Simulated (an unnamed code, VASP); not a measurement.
# In7As7H18 (InAs wire along [111], 14 atoms a period, H-terminated) in two plane-wave programs

Aim: how closely do two programs agree when they are given the same cell, functional and k mesh? The cell is taken from a series of runs on this material, whose earlier steps may have relaxed, scaled, displaced or heated it; both programs get it as it stands.

Calculated with the unnamed code; plane waves, with VASP 6.6.1 beside it; PBE.

## Step 1: Starting point

The cell holds 32 atoms: 7 In, 7 As and 18 H. Cell: a = 14.084 Å, b = 14.994 Å, c = 10.817 Å, α = 90.0°, β = 90.0°, γ = 90.0°. Vacuum lies along a and b. The structure's axis is c.

## Step 2: unnamed code: single point, PBE

The unnamed code runs on its PAW soft_1 files.

A single point takes one fixed geometry, so differences don't come from the geometry; what else differs is listed under the comparison.

Contents of input.yaml:

```yaml
crystal:
  lattice:
    - [14.084, 0.0, 0.0]
    - [0.0, 14.994, 0.0]
    - [0.0, 0.0, 10.8167200426]
  atoms:
    - { symbol: In, position: [0.335528044, 0.417919446, 0.987417131] }
    - { symbol: In, position: [0.664471956, 0.417919446, 0.987417131] }
    - { symbol: As, position: [0.353537293, 0.427825218, 0.240322407] }
    - { symbol: As, position: [0.5, 0.66613458, 0.24027972] }
    - { symbol: As, position: [0.646462707, 0.427825218, 0.240322407] }
    - { symbol: H, position: [0.234269671, 0.651267835, 0.294652333] }
    - { symbol: H, position: [0.5, 0.219076519, 0.294722553] }
    - { symbol: H, position: [0.765730329, 0.651267835, 0.294652333] }
    - { symbol: H, position: [0.267914805, 0.381375408, 0.297898196] }
    - { symbol: H, position: [0.5, 0.759015995, 0.29781603] }
    - { symbol: H, position: [0.732085195, 0.381375408, 0.297898196] }
    - { symbol: In, position: [0.339472179, 0.594355335, 0.321654168] }
    - { symbol: In, position: [0.5, 0.333150519, 0.321706541] }
    - { symbol: In, position: [0.660527821, 0.594355335, 0.321654168] }
    - { symbol: As, position: [0.358301896, 0.584124082, 0.574984627] }
    - { symbol: As, position: [0.5, 0.353585969, 0.575004873] }
    - { symbol: As, position: [0.641698104, 0.584124082, 0.574984627] }
    - { symbol: H, position: [0.266653363, 0.547219447, 0.628996348] }
    - { symbol: H, position: [0.346477003, 0.67712823, 0.628982502] }
    - { symbol: H, position: [0.420158821, 0.297454674, 0.628982678] }
    - { symbol: H, position: [0.579841179, 0.297454674, 0.628982678] }
    - { symbol: H, position: [0.653522997, 0.67712823, 0.628982502] }
    - { symbol: H, position: [0.733346637, 0.547219447, 0.628996348] }
    - { symbol: In, position: [0.5, 0.507307173, 0.707336709] }
    - { symbol: As, position: [0.5, 0.507191763, 0.945816849] }
    - { symbol: H, position: [0.240112313, 0.485753643, 0.948417458] }
    - { symbol: H, position: [0.350500184, 0.306330348, 0.94868801] }
    - { symbol: H, position: [0.389649619, 0.729192904, 0.948457049] }
    - { symbol: H, position: [0.610350381, 0.729192904, 0.948457049] }
    - { symbol: H, position: [0.649499816, 0.306330348, 0.94868801] }
    - { symbol: H, position: [0.759887687, 0.485753643, 0.948417458] }
    - { symbol: In, position: [0.5, 0.685685046, 0.987386944] }
kpoints:
  mp_grid: { grid: [1, 1, 8] }
  band_path: { path: ["Γ", Z], npoints: 90 }
scf:
  occupations: { method: fermi_dirac, width: 0.05 }
hamiltonian:
  xc: pbe
  pseudopotentials: { kind: paw, paw: { folder: soft_1 } }
output:
  dos: { e_range: [-5, 4] }
  write_potential: true
  write_density: true
  volumetric_format: npy
```

On the command line:

```console
$ dft run input.yaml --threads 4 --pin off --max-ram 16384MiB --backend cpu --events-out ev --progress --plain --runs-dir out
```

Numbers of over 12 decimals in the logs are rounded to 6 here.

The program printed:

```text
Engine: dft, aarch64-unknown-linux-gnu
Pseudopotentials: kind: paw
Pseudopotential: In, paw, valence charge 13, recommended cutoff 420 eV (normal), soft_1/In.paw
Pseudopotential: As, paw, valence charge 15, recommended cutoff 420 eV (normal), soft_1/As.paw
Pseudopotential: H, paw, valence charge 1, recommended cutoff 420 eV (normal), soft_1/H.paw
Functional definition: PBE
  parameter kappa = 0.804
  parameter beta = 0.066725
  exchange = pbe_x(kappa = kappa, mu = beta*pi^2/3)
  correlation = pbe_c(beta = beta)
Crystal: 32 atoms, lattice volume = 2284.226 Å³
Basis set: ecut = 420 eV, 44565 PW (Γ)
Bands: 139, of which v1, the nominal top of the filled ones, is band 107 counted from 1 (106 counted from 0)
Symmetry: 2 space group operations
Space group: Pm (ITA 6), of the structure as read, at distance tolerance 1.3e-4 Å
k-points: 5 of 8 (time reversal used)
Non-local potential: In, projectors of the file, l = 0: 2, l = 1: 2, l = 2: 2, l = 3: 1
Non-local potential: As, projectors of the file, l = 0: 2, l = 1: 2, l = 2: 3, l = 3: 1
Non-local potential: H, projectors of the file, l = 0: 2, l = 1: 1
PAW form: soft (Blöchl's): semilocal exchange-correlation on the pseudo side does not see the compensation charge
PAW one-centre angular grid: In, 590 points (default); XC on 64 Gauss nodes
PAW one-centre angular grid: As, 590 points (default); XC on 64 Gauss nodes
PAW one-centre angular grid: H, 110 points (default); XC on 64 Gauss nodes
Initial density: superposition of atomic densities (neutral atoms: chi_scale 0, normalization atom)
Initial wavefunctions: pseudopotential atomic-orbital guess
Functional: x = pbe(κ = 0.804, μ = 0.219515), c = pbe(β = 0.066725)
SCF iter   1: F=—  HF=-73465.993474 eV  |F-HF|=—  |Δ(HF+E_count)|=         —  Δρ=2.72e-2  dr2=1.87e1  ethr=3.10e-3  ⟨swp⟩=7.0  Hψ=3118  notcnv=0  defer=26
preconditioner: auto → Resta (q_TF=auto, 1.839 Å⁻¹)  ε∞=1.5  [insulator: Δε(μ)=3.010 eV  Ē_g=13.258 eV  σ=0.050 eV  W_gap=1.00  n_scr=246 (ndim 8)  ℏωp=9.3 eV  f_vac=0.660  D(μ)=0.00/eV (n_scr^D=0)  ε∞_Penn≈1.5  vacuum switching on, ρ_ref=1.3e-2 e/Å³]
SCF iter   2: F=—  HF=-73460.648144 eV  |F-HF|=—  |Δ(HF+E_count)|=    5.35e0  Δρ=1.02e-2  dr2=2.54e0  ethr=3.10e-3  ⟨swp⟩=3.0  Hψ=1183  notcnv=0  defer=136
SCF iter   3: F=—  HF=-73460.060468 eV  |F-HF|=—  |Δ(HF+E_count)|=   5.88e-1  Δρ=3.14e-3  dr2=4.43e-1  ethr=1.19e-3  ⟨swp⟩=3.8  Hψ=1195  notcnv=0  defer=131
SCF iter   4: F=—  HF=-73459.966331 eV  |F-HF|=—  |Δ(HF+E_count)|=   9.41e-2  Δρ=9.71e-4  dr2=3.56e-2  ethr=2.07e-4  ⟨swp⟩=3.4  Hψ=1067  notcnv=0  defer=131
SCF iter   5: F=—  HF=-73459.964437 eV  |F-HF|=—  |Δ(HF+E_count)|=   1.89e-3  Δρ=4.25e-4  dr2=5.33e-3  ethr=1.67e-5  ⟨swp⟩=3.4  Hψ=1278  notcnv=0  defer=131
SCF iter   6: F=—  HF=-73459.964594 eV  |F-HF|=—  |Δ(HF+E_count)|=   1.57e-4  Δρ=1.48e-4  dr2=5.09e-4  ethr=2.49e-6  ⟨swp⟩=2.0  Hψ=718  notcnv=0  defer=131
SCF iter   7: F=—  HF=-73459.964775 eV  |F-HF|=—  |Δ(HF+E_count)|=   1.81e-4  Δρ=4.79e-5  dr2=4.40e-5  ethr=2.38e-7  ⟨swp⟩=2.0  Hψ=906  notcnv=0  defer=131
SCF iter   8: F=—  HF=-73459.964870 eV  |F-HF|=—  |Δ(HF+E_count)|=   9.49e-5  Δρ=1.04e-5  dr2=2.42e-6  ethr=2.05e-8  ⟨swp⟩=2.2  Hψ=1019  notcnv=0  defer=131
SCF iter   9: F=—  HF=-73459.964873 eV  |F-HF|=—  |Δ(HF+E_count)|=   2.90e-6  Δρ=3.23e-6  dr2=2.61e-7  ethr=1.13e-9  ⟨swp⟩=2.0  Hψ=1024  notcnv=0  defer=131
SCF iter  10: F=-73459.964873 eV  HF=-73459.964873 eV  |F-HF|=1.59e-8  |Δ(HF+E_count)|=   3.83e-7  Δρ=1.16e-6  dr2=4.13e-8  ethr=4.67e-11  ⟨swp⟩=16.2  Hψ=3805  notcnv=0
SCF 1 converged in 10 iterations: F = -73459.964873 eV  dr2 = 4.13e-8
  greatest PAW one-centre occupation: 0.999 electrons in one spin orbital (limit 2), on the As atom at site 16 (counted from 0), in its partial waves of l = 2
NSCF: frozen V_eff on 91 k-points
WARN: pass on a band path, mesh or list of k-points: the 91 k-points are solved 48 at a time at the most, because the 14.40 GiB of host memory that the pass is priced against does not hold them all with the solver's workspace as planned. The pass can take longer, above all where fewer k-points are solved at a time than the run has threads. As a rule a larger memory budget leaves room for more at once. The budget is what a run with no `--max-ram-frac` typed is planned for, 0.8 of the host's memory or its container's limit. More memory there lifts it, and so does a share over 0.88 that is typed (of such a share the budget is ten elevenths): [rest of the remark cut]
WARN: The output density's exchange-correlation potential varies sharply where the density is thin. Do not read a vacuum level from v_tot or v_xc, or from such a field of the output density. On a cell that repeats whose density bears no net charge and no dipole along the vacuum's axis use v_es (v_loc + v_h of the components); under efield.dipole_correction with no amplitude use v_es + v_field, which holds any externa [...]
SCF converged after 10 iterations
Free energy (F): -73459.964873 eV
Harris-Foulkes:  -73459.964873 eV  (|F-HF|=1.59e-8)
Internal energy: -73459.964873 eV  (E = F + TS)
E sigma→0 (E₀):  -73459.964873 eV
Fermi energy:    -2.156592 eV
--- Per-component energies (eV) ---
  E_band       = -4348.540293
  E_kinetic    = 2436.770541
  E_local      = -82281.275092  (includes V_loc(G=0)·N_el)
  E_nonlocal   = -452.697578
  E_hartree    = 40013.343064
  E_xc         = -1640.027913
  E_vxc        = -1330.105630  (∫ρ·V_xc dr)
  E_paw        = -43574.675533  (= ΣΔE_a)
  E_vpaw       = -2747.905883  (= ΣTr[D̂ρ^β])
  E_aug_tail   = -0.015074  (compensation charges beyond the density's cutoff)
  E_ewald      = 12038.612712
  E_smearing   = -0.000000  (= −TS)
  E_closure    = -0.000000  (closes the sum)
  Σ components = -73459.964873   (vs F -73459.964873, Δ=0.00e0)
--- Band table (eV; the first three rows and the last of 5) ---
  k-point 0: bands = [... 103 lower, -3.9793, -3.6828, -3.6827, -3.5568, -0.7408, -0.0204, -0.0138, 0.0801, ... 28 higher]
  k-point 1: bands = [... 103 lower, -3.9544, -3.6787, -3.6787, -3.6054, -0.7366, -0.1380, -0.1330, 0.0769, ... 28 higher]
  k-point 2: bands = [... 103 lower, -3.9096, -3.7448, -3.6669, -3.6669, -0.7194, -0.2451, -0.2404, -0.0357, ... 28 higher]
  k-point 4: bands = [... 103 lower, -3.8703, -3.8694, -3.6459, -3.6458, -0.6660, -0.3204, -0.3158, -0.2327, ... 28 higher]
```

Wall time 9.9 min (4 threads of Arm Neoverse V2, shared host); peak memory 11 GiB.

## Step 3: VASP: single point, PBE

The same cell, functional, mesh and smearing now go to VASP, with its own data sets.

Lines of VASP's logs that name or quote its potential files are left out.

Contents of INCAR:

```
SYSTEM = In7As7H18
PREC = Accurate
ENCUT = 400
EDIFF = 1E-06
NELM = 120
ISMEAR = -1
SIGMA = 0.05
LREAL = Auto
ALGO = Normal
GGA = PE
NBANDS = 96
LORBIT = 11
LWAVE = .FALSE.
LCHARG = .FALSE.
ISIF = 2
LASPH = .TRUE.
GGA_COMPAT = .FALSE.
EFERMI = MIDGAP
KPAR = 4
```

Contents of POSCAR:

```
In7As7H18
1.0
   14.0840000000      0.0000000000      0.0000000000
    0.0000000000     14.9940000000      0.0000000000
    0.0000000000      0.0000000000     10.8167200426
In As H
7 7 18
Direct
    0.3355280440      0.4179194460      0.9874171310
    0.6644719560      0.4179194460      0.9874171310
    0.3394721790      0.5943553350      0.3216541680
    0.5000000000      0.3331505190      0.3217065410
    0.6605278210      0.5943553350      0.3216541680
    0.5000000000      0.5073071730      0.7073367090
    0.5000000000      0.6856850460      0.9873869440
    0.3535372930      0.4278252180      0.2403224070
    0.5000000000      0.6661345800      0.2402797200
    0.6464627070      0.4278252180      0.2403224070
    0.3583018960      0.5841240820      0.5749846270
    0.5000000000      0.3535859690      0.5750048730
    0.6416981040      0.5841240820      0.5749846270
    0.5000000000      0.5071917630      0.9458168490
    0.2342696710      0.6512678350      0.2946523330
    0.5000000000      0.2190765190      0.2947225530
    0.7657303290      0.6512678350      0.2946523330
    0.2679148050      0.3813754080      0.2978981960
    0.5000000000      0.7590159950      0.2978160300
    0.7320851950      0.3813754080      0.2978981960
    0.2666533630      0.5472194470      0.6289963480
    0.3464770030      0.6771282300      0.6289825020
    0.4201588210      0.2974546740      0.6289826780
    0.5798411790      0.2974546740      0.6289826780
    0.6535229970      0.6771282300      0.6289825020
    0.7333466370      0.5472194470      0.6289963480
    0.2401123130      0.4857536430      0.9484174580
    0.3505001840      0.3063303480      0.9486880100
    0.3896496190      0.7291929040      0.9484570490
    0.6103503810      0.7291929040      0.9484570490
    0.6494998160      0.3063303480      0.9486880100
    0.7598876870      0.4857536430      0.9484174580
```

Contents of KPOINTS:

```
Automatic mesh
0
Gamma
1 1 8
0 0 0
```

Potentials, in the order of the species: In_d, As and H (PBE family, release 64).

On the command line:

```console
$ mpirun -np 4 vasp_std
```

The program printed:

```text
[banner, memory and clock lines left out]
running    4 mpi-ranks, on    1 nodes
[...]
LDA part: xc-table for (Slater+PW92), standard interpolation
 POSCAR, INCAR and KPOINTS ok, starting setup
[...]
entering main loop
       N       E                     dE             d eps       ncg     rms          rms(c)
DAV:   1     0.948191500356E+03    0.94819E+03   -0.45488E+04  1176   0.897E+02
DAV:   2     0.706246152526E+00   -0.94749E+03   -0.93043E+03  1176   0.258E+02
DAV:   3    -0.108019168984E+03   -0.10873E+03   -0.10812E+03  1168   0.115E+02
DAV:   4    -0.113416602242E+03   -0.53974E+01   -0.53859E+01  1152   0.304E+01
[...]
DAV:  25    -0.107297420204E+03   -0.52524E-05   -0.37362E-07   736   0.157E-03    0.432E-04
DAV:  26    -0.107297421867E+03   -0.16628E-05   -0.23246E-07   768   0.117E-03    0.518E-04
DAV:  27    -0.107297422314E+03   -0.44709E-06   -0.36180E-08   800   0.860E-04
   1 F= -.10729742E+03 E0= -.10729742E+03  d E =-.194712E-11
```

OUTCAR, selected parts (step 3):

```text
  Total       -0.5078431     -0.5482359     -0.8016177      0.0000000      0.0152001      0.0000000
  in kB       -0.3562059     -0.3845377     -0.5622620      0.0000000      0.0106615      0.0000000
  external PRESSURE =      -0.4343352 kB  Pullay stress =       0.0000000 kB

 POSITION                                       TOTAL-FORCE (eV/Angst)
 -----------------------------------------------------------------------------------
      4.72558      6.26628     10.68061        -0.012679     -0.004932     -0.012301
      9.35842      6.26628     10.68061         0.012679     -0.004932     -0.012301
      4.78113      8.91176      3.47924        -0.018176      0.015023     -0.006180
      7.04200      4.99526      3.47981         0.000000     -0.021973     -0.007729
      9.30287      8.91176      3.47924         0.018176      0.015023     -0.006180
      7.04200      7.60656      7.65106         0.000000      0.000138     -0.007295
      7.04200     10.28116     10.68029         0.000000      0.013018     -0.012684
      4.97922      6.41481      2.59950         0.062210      0.025951     -0.037437
      7.04200      9.98802      2.59904         0.000000     -0.064654     -0.034979
      9.10478      6.41481      2.59950        -0.062210      0.025951     -0.037437
      5.04632      8.75836      6.21945         0.083493     -0.057988     -0.065587
      7.04200      5.30167      6.21967         0.000000      0.097222     -0.066513
      9.03768      8.75836      6.21945        -0.083493     -0.057988     -0.065587
      7.04200      7.60483     10.23064         0.000000      0.002082      0.018496
[...]
-----------------------------------------------------------------------------------
    total drift:                                0.000000     -0.035966     -0.014869

  FREE ENERGIE OF THE ION-ELECTRON SYSTEM (eV)
  ---------------------------------------------------
  free  energy   TOTEN  =      -107.2974223142 eV

  energy  without entropy=     -107.2974223142  energy(sigma->0) =     -107.29742231

[... 3 further parts left out ...]
[key lines of the parts left out:]
E-fermi :  -2.7021
```

## Step 4: Differences

Known differences besides the potentials themselves: the data sets hold 214 valence electrons in the unnamed code (on its PAW soft_1 files) and 144 in VASP; the cutoff is 420 eV in the unnamed code and 400 eV in VASP (PREC = Accurate, projectors in real space). Total energies have different zeros and are not compared.

Both answers:

```tsv
quantity	unnamed code	VASP	difference
gap on the k mesh (eV)	2.816	2.815	+0.001
```

A gap on the mesh is an upper bound, since the band edges may lie between its points.

## Step 5: Outcome

* difference in gap on the k mesh (single point, PBE): 8.9e-4 eV

**Reading.** The difference in gap on the k mesh is 8.9e-4 eV (single point, PBE), within the 0.08 eV picked in this series as the mark of a large difference. The data sets hold unlike numbers of valence electrons (214 in the unnamed code and 144 in VASP), so part of the differences may come from the potentials. Such differences can come from data sets, numerical settings and the points named under the comparisons, not from the functional's error against experiment.

[Lines on the potential files, build, host, timing and source positions are cut from VASP's logs without a mark.]

[Logs are printed without paths, hosts, clocks, repeated set-up lines and the standing remarks that a program may print on its own settings, such as how far it seeks lower states.]

[Hosts, paths, dates, database ids (printed as entryN), source tags and the programs' standing remarks are cut or masked in the printed files.]

[VASP runs that did not converge can be left out without a line of their own.]
